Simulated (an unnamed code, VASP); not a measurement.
# Cross-check of TaW (Ta-W stack, (111) layers) between VASP and the unnamed code, part 2 of 2

Aim: how closely do two programs agree when they are given the same cell, functional and k mesh? The cell is taken from a series of runs on this material, whose earlier steps may have relaxed, scaled, displaced or heated it; both programs get it as it stands.

VASP 6.6.1 and the unnamed code.

So far: The structure; the unnamed code: zone-centre phonons, PBEsol.

### 3. VASP: zone-centre phonons, PBEsol

Level of this step: PBEsol; plane waves and PAW (Ta_pv, W) (VASP).

The same cell, functional, mesh and smearing now go to VASP, with its own data sets.

Lines of VASP's logs that name or quote its potential files are left out.

File INCAR:

```
SYSTEM = TaW
PREC = Accurate
ENCUT = 600
EDIFF = 1E-08
NELM = 120
ISMEAR = 1
SIGMA = 0.2
LREAL = .FALSE.
ALGO = Normal
GGA = PS
NBANDS = 14
LASPH = .TRUE.
LORBIT = 11
LWAVE = .FALSE.
LCHARG = .FALSE.
ISIF = 2
IBRION = 8
GGA_COMPAT = .FALSE.
NELMDL = -8
KPAR = 2
```

File POSCAR:

```
TaW
1.0
    2.7297515825      0.0000000000      0.0000000000
   -1.3648757912      2.3640342164      0.0000000000
    0.0000000000      0.0000000000     28.3972661742
Ta W
1 1
Direct
    0.0000000000      0.0000000000      0.1910478763
    0.3333333333      0.6666666667      0.2772588233
```

File KPOINTS:

```
Automatic mesh
0
Gamma
6 6 1
0 0 0
```

PAW data sets: Ta_pv and W (PBE family, release 64).

Started as:

```sh
$ mpirun -np 2 vasp_std
```

Numbers of over 12 decimals in the logs are rounded to 6 here.

The log of the run:

```text
[banner, memory and clock lines left out]
running    2 mpi-ranks, on    1 nodes
 distrk:  each k-point on    1 cores,    2 groups
 distr:  one band on    1 cores,    1 groups

 POSCAR found type information on POSCAR TaW
 POSCAR found :  2 types and       2 ions
|                                                                             |
|               ----> ADVICE to this user running VASP <----                  |
|                                                                             |
|     You enforced a specific xc type in the INCAR file but a different       |
|     [... a line on the potential file left out ...]
|     I HOPE YOU KNOW WHAT YOU ARE DOING!                                     |
|                                                                             |

 LDA part: xc-table for (Slater+PW92), standard interpolation
 POSCAR, INCAR and KPOINTS ok, starting setup
 FFT: planning ... GRIDC
 FFT: planning ... GRID_SOFT
 FFT: planning ... GRID
 WAVECAR not read
 entering main loop
       N       E                     dE             d eps       ncg     rms          rms(c)
DAV:   1     0.709977685782E+02    0.70998E+02   -0.82766E+03   252   0.964E+02
DAV:   2    -0.188022238733E+02   -0.89800E+02   -0.83537E+02   300   0.196E+02
DAV:   3    -0.247969505621E+02   -0.59947E+01   -0.57384E+01   262   0.461E+01
DAV:   4    -0.249149860363E+02   -0.11804E+00   -0.11707E+00   252   0.731E+00
DAV:   5    -0.249186734341E+02   -0.36874E-02   -0.36854E-02   300   0.110E+00
DAV:   6    -0.249187778300E+02   -0.10440E-03   -0.10439E-03   276   0.153E-01
DAV:   7    -0.249187789017E+02   -0.10717E-05   -0.10713E-05   316   0.136E-02
DAV:   8    -0.249187789289E+02   -0.27208E-07   -0.27587E-07   256   0.180E-03    0.228E+01
DAV:   9    -0.240373080875E+02    0.88147E+00   -0.35316E+00   262   0.120E+01    0.108E+01
DAV:  10    -0.377711612714E+02   -0.13734E+02   -0.41186E+01   308   0.368E+01    0.154E+01
DAV:  11    -0.233808177628E+02    0.14390E+02   -0.18303E+01   322   0.231E+01    0.260E+00
DAV:  12    -0.233627282578E+02    0.18090E-01   -0.16639E+00   250   0.700E+00    0.153E+00
DAV:  13    -0.233460596865E+02    0.16669E-01   -0.55112E-02   278   0.156E+00    0.686E-01
DAV:  14    -0.233382061630E+02    0.78535E-02   -0.16839E-02   260   0.708E-01    0.182E-01
[...]
DAV:  25    -0.233392438686E+02   -0.69858E-05   -0.36410E-07   206   0.188E-03    0.750E-04
DAV:  26    -0.233392463068E+02   -0.24382E-05   -0.74837E-08   210   0.873E-04    0.421E-04
DAV:  27    -0.233392469769E+02   -0.67008E-06   -0.99427E-09   210   0.397E-04    0.221E-04
DAV:  28    -0.233392474308E+02   -0.45395E-06   -0.12874E-08   174   0.355E-04    0.778E-05
DAV:  29    -0.233392474907E+02   -0.59932E-07   -0.78340E-10   172   0.133E-04    0.779E-05
DAV:  30    -0.233392475076E+02   -0.16818E-07   -0.45239E-11   122   0.835E-05    0.139E-05
DAV:  31    -0.233392475297E+02   -0.22147E-07   -0.26128E-10   146   0.610E-05    0.102E-05
DAV:  32    -0.233392475310E+02   -0.12756E-08    0.14363E-10    98   0.291E-05
   1 F= -.23339248E+02 E0= -.23338033E+02  d E =-.364401E-02
 Linear response reoptimize wavefunctions to high precision
DAV:   1    -0.233392475329E+02   -0.19531E-08    0.14833E-10   134   0.165E-05
DAV:   2    -0.233392475328E+02    0.83674E-10    0.17653E-10    98   0.707E-06
 Linear response DOF=           4
 Linear response progress:
  Degree of freedom:   1/  4
       N       E                     dE             d eps       ncg     rms          rms(c)
RMM:   1    -0.109694460494E+00   -0.10969E+00    0.13626E+01   563   0.310E+01
RMM:   2    -0.141682879020E+00   -0.31988E-01   -0.31885E-02   847   0.159E+00    0.131E-01
RMM:   3    -0.140547775311E+00    0.11351E-02   -0.38439E-03  1026   0.427E-01    0.598E-02
RMM:   4    -0.139710864860E+00    0.83691E-03   -0.46250E-04  1129   0.156E-01    0.293E-02
RMM:   5    -0.139389543693E+00    0.32132E-03   -0.45441E-05  1203   0.438E-02    0.872E-03
RMM:   6    -0.139302716149E+00    0.86828E-04   -0.12805E-05  1118   0.169E-02    0.133E-02
RMM:   7    -0.139290675245E+00    0.12041E-04   -0.56060E-06  1092   0.107E-02    0.101E-03
RMM:   8    -0.139295900964E+00   -0.52257E-05   -0.22286E-06  1183   0.400E-03    0.518E-04
RMM:   9    -0.139297727584E+00   -0.18266E-05   -0.13967E-06  1174   0.160E-03    0.223E-04
RMM:  10    -0.139298778643E+00   -0.10511E-05   -0.40967E-07  1136   0.956E-04    0.874E-05
RMM:  11    -0.139298976329E+00   -0.19769E-06   -0.43518E-07  1203   0.562E-04    0.559E-05
RMM:  12    -0.139299086979E+00   -0.11065E-06   -0.14026E-07  1214   0.354E-04    0.388E-05
RMM:  13    -0.139299135664E+00   -0.48685E-07   -0.13125E-07  1092   0.236E-04    0.187E-05
RMM:  14    -0.139299235360E+00   -0.99695E-07   -0.56251E-08  1140   0.152E-04    0.111E-05
RMM:  15    -0.139299234062E+00    0.12976E-08   -0.40316E-08  1179   0.945E-05    0.114E-05
 first order change of Fermi-energy   0.19835E-03
 force on displaced ion       1 direction 1 :   0.385   0.001   0.001
 Linear response progress:
  Degree of freedom:   2/  4
       N       E                     dE             d eps       ncg     rms          rms(c)
RMM:   1    -0.260927330998E+00   -0.26093E+00    0.12270E+01   202   0.302E+01
RMM:   2    -0.299976633640E+00   -0.39049E-01   -0.48827E-02   290   0.185E+00    0.213E-01
RMM:   3    -0.302355391106E+00   -0.23788E-02   -0.47131E-03   360   0.437E-01    0.252E-01
RMM:   4    -0.299906643309E+00    0.24487E-02   -0.18442E-03   370   0.224E-01    0.122E-01
RMM:   5    -0.299707914105E+00    0.19873E-03   -0.28405E-04   338   0.104E-01    0.425E-02
RMM:   6    -0.299452067197E+00    0.25585E-03   -0.78486E-05   370   0.455E-02    0.909E-03
RMM:   7    -0.299457461026E+00   -0.53938E-05   -0.13443E-05   370   0.164E-02    0.492E-03
RMM:   8    -0.299456838625E+00    0.62240E-06   -0.42504E-06   365   0.868E-03    0.180E-03
RMM:   9    -0.299454782141E+00    0.20565E-05   -0.73778E-07   358   0.403E-03    0.858E-04
RMM:  10    -0.299455301170E+00   -0.51903E-06   -0.39495E-07   387   0.216E-03    0.417E-04
RMM:  11    -0.299458255848E+00   -0.29547E-05   -0.60146E-07   364   0.158E-03    0.191E-04
RMM:  12    -0.299459972289E+00   -0.17164E-05    0.14306E-07   372   0.125E-03    0.221E-04
RMM:  13    -0.299460443083E+00   -0.47079E-06   -0.44707E-07   382   0.739E-04    0.868E-05
RMM:  14    -0.299460477763E+00   -0.34680E-07   -0.41803E-09   378   0.480E-04    0.395E-05
RMM:  15    -0.299460861578E+00   -0.38381E-06   -0.18818E-07   365   0.390E-04    0.332E-05
RMM:  16    -0.299460934330E+00   -0.72752E-07    0.16912E-09   378   0.243E-04    0.176E-05
RMM:  17    -0.299460942949E+00   -0.86197E-08   -0.14306E-07   362   0.164E-04    0.799E-06
RMM:  18    -0.299460951261E+00   -0.83118E-08    0.29977E-09   392   0.980E-05    0.810E-06
 first order change of Fermi-energy   0.50831E+00
 force on displaced ion       1 direction 3 :  -0.000   0.000  -9.060
 Linear response progress:
  Degree of freedom:   3/  4
       N       E                     dE             d eps       ncg     rms          rms(c)
RMM:   1    -0.107494689775E+00   -0.10749E+00   -0.80377E-02   886   0.163E+00
RMM:   2    -0.107583305240E+00   -0.88615E-04   -0.37455E-03   815   0.327E-01    0.134E-01
RMM:   3    -0.106522519762E+00    0.10608E-02   -0.34744E-04   877   0.964E-02    0.761E-02
RMM:   4    -0.105871007659E+00    0.65151E-03   -0.58793E-04   890   0.125E-01    0.160E-02
RMM:   5    -0.105871069484E+00   -0.61824E-07   -0.69172E-06   968   0.150E-02    0.647E-03
RMM:   6    -0.105869764933E+00    0.13046E-05   -0.49244E-06  1014   0.103E-02    0.929E-03
RMM:   7    -0.105857523016E+00    0.12242E-04   -0.16276E-06   964   0.671E-03    0.692E-04
RMM:   8    -0.105856684678E+00    0.83834E-06   -0.18525E-07  1071   0.173E-03    0.461E-04
RMM:   9    -0.105856080315E+00    0.60436E-06   -0.31576E-08  1017   0.500E-04    0.165E-04
RMM:  10    -0.105855696882E+00    0.38343E-06   -0.44635E-08  1034   0.182E-04    0.544E-05
RMM:  11    -0.105855661838E+00    0.35044E-07   -0.37670E-09  1131   0.568E-05    0.302E-05
RMM:  12    -0.105855663504E+00   -0.16666E-08   -0.47146E-09  1000   0.222E-05    0.850E-06
 first order change of Fermi-energy   0.27665E-03
 force on displaced ion       2 direction 1 :   0.379   0.000  -0.001
 Linear response progress:
  Degree of freedom:   4/  4
       N       E                     dE             d eps       ncg     rms          rms(c)
RMM:   1    -0.165128966544E+00   -0.16513E+00   -0.68539E-02   354   0.174E+00
RMM:   2    -0.164582125034E+00    0.54684E-03   -0.18267E-03   316   0.256E-01    0.216E-01
RMM:   3    -0.164756207423E+00   -0.17408E-03   -0.13132E-03   322   0.171E-01    0.162E-01
RMM:   4    -0.165221435310E+00   -0.46523E-03   -0.11038E-03   359   0.166E-01    0.181E-01
RMM:   5    -0.164132614889E+00    0.10888E-02   -0.26629E-04   329   0.926E-02    0.384E-02
RMM:   6    -0.164147966593E+00   -0.15352E-04   -0.41811E-05   334   0.384E-02    0.118E-02
RMM:   7    -0.164122424869E+00    0.25542E-04   -0.33888E-06   320   0.121E-02    0.325E-03
RMM:   8    -0.164110561625E+00    0.11863E-04   -0.51187E-07   352   0.437E-03    0.110E-03
RMM:   9    -0.164108026461E+00    0.25352E-05   -0.79624E-08   337   0.121E-03    0.313E-04
RMM:  10    -0.164106070638E+00    0.19558E-05   -0.44699E-08   337   0.624E-04    0.196E-04
RMM:  11    -0.164104447919E+00    0.16227E-05   -0.93153E-08   336   0.705E-04    0.900E-05
RMM:  12    -0.164104118812E+00    0.32911E-06   -0.17265E-08   329   0.292E-04    0.560E-05
RMM:  13    -0.164103947722E+00    0.17109E-06   -0.12839E-08   372   0.187E-04    0.306E-05
RMM:  14    -0.164103992639E+00   -0.44918E-07   -0.15937E-08   360   0.116E-04    0.176E-05
RMM:  15    -0.164103976948E+00    0.15692E-07   -0.71515E-08   365   0.110E-04    0.133E-05
RMM:  16    -0.164104018178E+00   -0.41231E-07    0.64299E-08   355   0.633E-05    0.527E-06
RMM:  17    -0.164103984782E+00    0.33396E-07    0.92343E-10   346   0.263E-05    0.430E-06
RMM:  18    -0.164103980951E+00    0.38312E-08   -0.72639E-09   357   0.238E-05    0.145E-06
 first order change of Fermi-energy  -0.50904E+00
 force on displaced ion       2 direction 3 :  -0.000  -0.000  -9.060
 Linear response finished
```

OUTCAR, selected parts (step 3):

```text
ion  position               nearest neighbor table
   1  0.000  0.000  0.191-   2 2.91   2 2.91   2 2.91
   2  0.333  0.667  0.277-   1 2.91   1 2.91   1 2.91

  LATTYP: Found a hexagonal cell.
 ALAT       =     2.7297515825
 C/A-ratio  =    10.4028756156

 Subroutine GETGRP returns: Found  6 space group operations
 (whereof  6 operations were pure point group operations)

The static configuration has the point symmetry C_3v.

 Found      7 irreducible k-points:

   k-points           NKPTS =      7   k-points in BZ     NKDIM =      7   number of bands    NBANDS=     14

   dimension x,y,z NGX =    24 NGY =   24 NGZ =  240
   dimension x,y,z NGXF=    48 NGYF=   48 NGZF=  480

   ENCUT  =  600.0 eV  44.10 Ry    6.64 a.u.   5.45  5.45 56.72*2*pi/ulx,y,z

   NELECT =      17.0000    total number of electrons

 k-points in reciprocal lattice and weights: Automatic mesh
   0.00000000  0.00000000  0.00000000       0.028
   0.16666667  0.00000000  0.00000000       0.167
   0.33333333 -0.00000000  0.00000000       0.167
   0.50000000  0.00000000  0.00000000       0.083
   0.16666667  0.16666667  0.00000000       0.167
   0.33333333  0.16666667  0.00000000       0.333
   0.33333333  0.33333333  0.00000000       0.056

 average (electrostatic) potential at core
       1 -44.8526       2 -47.9476

  Total       -0.2868376     -0.2868376     -0.1086353     -0.0000000      0.0000000      0.0000000
  in kB       -2.5078024     -2.5078024     -0.9497914     -0.0000000      0.0000000      0.0000000
  external PRESSURE =      -1.9884654 kB  Pullay stress =       0.0000000 kB

  energy-cutoff  :      600.00
  volume of cell :      183.25
      direct lattice vectors                 reciprocal lattice vectors
     2.729751583  0.000000000  0.000000000     0.366333701  0.211502861  0.000000000
    -1.364875791  2.364034216  0.000000000     0.000000000  0.423005722  0.000000000
     0.000000000  0.000000000 28.397266174     0.000000000  0.000000000  0.035214657

 POSITION                                       TOTAL-FORCE (eV/Angst)
 -----------------------------------------------------------------------------------
      0.00000      0.00000      5.42524         0.000000      0.000000      0.042378
     -0.00000      1.57602      7.87339        -0.000000      0.000000     -0.042378
 -----------------------------------------------------------------------------------
    total drift:                               -0.000000     -0.000000     -0.000079

 Eigenvectors and eigenvalues of the dynamical matrix
 ----------------------------------------------------

   1 f  =    4.927490 THz    30.960331 2PiTHz  164.363367 cm-1    20.378451 meV
             X         Y         Z           dx          dy          dz
      0.000000  0.000000  5.425237     0.000000    0.000000   -0.709918
     -0.000000  1.576023  7.873393    -0.000000    0.000000    0.704285

   2 f  =    0.004355 THz     0.027362 2PiTHz    0.145263 cm-1     0.018010 meV
             X         Y         Z           dx          dy          dz
      0.000000  0.000000  5.425237     0.659812    0.237419   -0.000000
     -0.000000  1.576023  7.873393     0.670831    0.241384    0.000000

   3 f  =    0.004355 THz     0.027362 2PiTHz    0.145263 cm-1     0.018010 meV
             X         Y         Z           dx          dy          dz
      0.000000  0.000000  5.425237     0.237419   -0.659812   -0.000000
     -0.000000  1.576023  7.873393     0.241384   -0.670831    0.000000

   4 f/i=    0.000027 THz     0.000170 2PiTHz    0.000902 cm-1     0.000112 meV
             X         Y         Z           dx          dy          dz
      0.000000  0.000000  5.425237     0.000000    0.000000   -0.704285
     -0.000000  1.576023  7.873393    -0.000000    0.000000   -0.709918

   5 f/i=    1.012016 THz     6.358685 2PiTHz   33.757223 cm-1     4.185360 meV
             X         Y         Z           dx          dy          dz
      0.000000  0.000000  5.425237     0.227648   -0.675616    0.000000
     -0.000000  1.576023  7.873393    -0.223909    0.664518    0.000000

   6 f/i=    1.012016 THz     6.358685 2PiTHz   33.757223 cm-1     4.185360 meV
             X         Y         Z           dx          dy          dz
      0.000000  0.000000  5.425237     0.675616    0.227648    0.000000
     -0.000000  1.576023  7.873393    -0.664518   -0.223909    0.000000

 ELASTIC MODULI CONTR FROM IONIC RELAXATION (kBar)
 Direction    XX          YY          ZZ          XY          YZ          ZX
 --------------------------------------------------------------------------------
 XX         -23.5416    -23.5416   -105.8534     -0.0000     -0.0000     -0.0000
 YY         -23.5416    -23.5416   -105.8534     -0.0000     -0.0000     -0.0000
 ZZ        -105.8534   -105.8534   -475.9629     -0.0000     -0.0000     -0.0000
 XY          -0.0000     -0.0000     -0.0000     -0.0000     -0.0000     -0.0000
 YZ          -0.0000     -0.0000     -0.0000     -0.0000     -0.0000     -0.0000
 ZX          -0.0000     -0.0000     -0.0000     -0.0000     -0.0000     -0.0000
 --------------------------------------------------------------------------------
```

This run has no spin polarisation. Its electron count is odd, so without a moment it is a metal by construction. Energies printed during the response cycles are not total energies of the cell. The data set W keeps the semicore shell frozen, which is cheaper and a little less accurate.

### 4. Comparison

Known differences besides the potentials themselves: the unnamed code cuts the interaction across the vacuum, VASP repeats the sheet without a dipole correction; VASP's run holds the zone centre alone; the data sets hold 27 valence electrons in the unnamed code (on its default PAW (the set named soft_2) files) and 17 in VASP; the cutoff is 420 eV in the unnamed code and 600 eV in VASP; the unnamed code makes its cores anew for this functional, VASP keeps those of its PBE data sets. Total energies have different zeros and are not compared.

Compared:

| quantity | unnamed code | VASP | difference |
| --- | --- | --- | --- |
| optical mode 1 to 2 (imaginary, printed as negative) (cm⁻¹) | -32.2 | -33.8 | +1.5 |
| optical mode 3 (cm⁻¹) | 163.8 | 164.4 | -0.34 % |

Modes are paired by rising frequency, not by their patterns, so a pair may set unlike modes beside each other; they are those without the splitting of longitudinal modes. Where the cell holds vacuum, a pressure given here is an average over it and none of the material.

### 5. Results

- r.m.s. difference of the optical zone-centre modes, each program's sorted by frequency (zone-centre phonons, PBEsol): 1.3 cm⁻¹

What this shows: The r.m.s. difference of the optical zone-centre modes, each program's sorted by frequency is 1.3 cm⁻¹ (zone-centre phonons, PBEsol). The data sets hold unlike numbers of valence electrons (27 in the unnamed code and 17 in VASP), so part of the differences may come from the potentials. How closely two codes agree says nothing of how well the functional describes the real material.

[Lines on the potential files, build, host, timing and source positions are cut from VASP's logs without a mark.]

[Logs are printed without paths, hosts, clocks, repeated set-up lines and the standing remarks that a program may print on its own settings, such as how far it seeks lower states.]

[Hosts, paths, dates, database ids (printed as entryN), source tags and the programs' standing remarks are cut or masked in the printed files.]

[VASP runs that did not converge can be left out without a line of their own.]
